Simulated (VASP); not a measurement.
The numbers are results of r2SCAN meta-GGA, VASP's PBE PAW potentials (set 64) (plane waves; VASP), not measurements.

A VASP calculation is set up with these files.

### KPOINTS_OPT
```
k-points along high-symmetry lines
10
Line-mode
Reciprocal
  0.000000   0.000000   0.000000 ! GAMMA
 -0.500000  -0.500000   0.000000 ! X

 -0.500000  -0.500000   0.000000 ! X
 -0.375000  -0.375000   0.250000 ! U

 -0.375000   0.000000   0.375000 ! K
  0.000000   0.000000   0.000000 ! GAMMA

  0.000000   0.000000   0.000000 ! GAMMA
  0.000000   0.000000   0.500000 ! L

  0.000000   0.000000   0.500000 ! L
 -0.500000  -0.250000   0.250000 ! W

 -0.500000  -0.250000   0.250000 ! W
 -0.500000  -0.500000   0.000000 ! X
```

### POSCAR
```
ZnNi
5.2636540
  0.0000000000   0.5000000475   0.5000000475
  0.5000000475   0.0000000000   0.5000000475
  0.5000000475   0.5000000475   0.0000000000
Zn Ni
1 1
Cart
  0.2500000237   0.2500000237   0.2500000237
  0.0000000000   0.0000000000   0.0000000000
```

**INCAR**
```
SYSTEM = ZnNi
PREC = Accurate
ENCUT = 400
EDIFF = 1E-7
NELM = 100
ALGO = Normal
LREAL = .FALSE.
LASPH = .TRUE.
ISMEAR = -5
METAGGA = R2SCAN
LMIXTAU = .TRUE.
LMAXMIX = 4
LWAVE = .FALSE.
LCHARG = .FALSE.
LORBIT = 11
NEDOS = 601
ISIF = 2
```

### KPOINTS
```
Automatic mesh
0
Gamma
13 13 13
0 0 0
```

POTCAR, in this order: Zn Ni (PBE.64 set). Program: vasp_std.

**Question.** What does the run give for the energy per atom (σ→0), band gap (over mesh and band path)?

**Answer.** 
```yaml
energy per atom (σ→0): -9.503 eV/atom
band gap (over mesh and band path): none (metal, semimetal or under 0.01 eV)
```

OSZICAR:
```
...
DAV:  13    -0.190065142022E+02   -0.31244E-03   -0.34702E-04  2576   0.217E-01    0.345E-02
DAV:  14    -0.190064647700E+02    0.49432E-04   -0.84195E-05  2723   0.124E-01    0.601E-03
DAV:  15    -0.190064604281E+02    0.43419E-05   -0.57686E-06  2844   0.324E-02    0.740E-03
DAV:  16    -0.190064756985E+02   -0.15270E-04   -0.31144E-06  2968   0.259E-02    0.837E-04
DAV:  17    -0.190064753772E+02    0.32137E-06   -0.29753E-07  2674   0.637E-03    0.715E-04
DAV:  18    -0.190064754518E+02   -0.74628E-07   -0.28582E-08  1827   0.191E-03
   1 F= -.19006475E+02 E0= -.19006475E+02  d E =0.000000E+00
       N       E                     dE             ncg
```

The structure comes from a ZnNi entry (F-43m) of the Crystallography Open Database that is doubtful: it is a zincblende cell with four neighbours per atom, while the known equiatomic Ni-Zn phases are of the denser CsCl and tetragonal CuAu types. Take it as a hypothetical phase. It was relaxed first, which changed the volume by -8 %. The run is not spin-polarised, so no magnetic state was tried.
